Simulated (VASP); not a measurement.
A run of VASP 6.6.1 is set up as follows.

File INCAR:

```
ALGO = Fast
DIPOL = 0.5 0.5 0.500
EDIFF = 1E-6
ENCUT = 520
GGA = PE
IDIPOL = 3
ISIF = 2
ISMEAR = 0
IVDW = 12
LASPH = T
LCHARG = F
LDIPOL = T
LREAL = F
LWAVE = F
NBANDS = 12
NELM = 100
PREC = Accurate
SIGMA = 0.02
```

KPOINTS

```
k-points
0
Gamma
  9 9 1
```

File POSCAR:

```
SbP
1.0
    3.6961359909      0.0000000000      0.0000000000
   -1.8480679954      3.2009476640      0.0000000000
    0.0000000000      0.0000000000     28.0000000000
P Sb
1 1
Direct
    0.3333333333      0.6666666667      0.5257602255
    0.6666666667      0.3333333333      0.4742397745
```

Potentials or basis: VASP PAW PBE potentials, release 64 (P, Sb).

The run is started by

```console
$ cat potpaw_PBE.64/P/POTCAR potpaw_PBE.64/Sb/POTCAR > POTCAR
$ mpirun -np 1 vasp_std > vasp.out
```

**Question.** Predict the dispersion energy per atom.

**Answer.** -0.222 eV.

**Question.** What does it give for the largest force?

**Answer.** 0.050 eV/Å.

Forces in eV/Å, atoms in the order of the input:
```
P    0.000  0.000  0.050
Sb   0.000  0.000 -0.050
```

Cost: the PBE+D3(BJ) single point behind this (2 atoms in its input) needed 79 s of wall time on one MPI rank of Intel Xeon Platinum 8259CL (Skylake/Cascade Lake). The host was shared with other jobs.
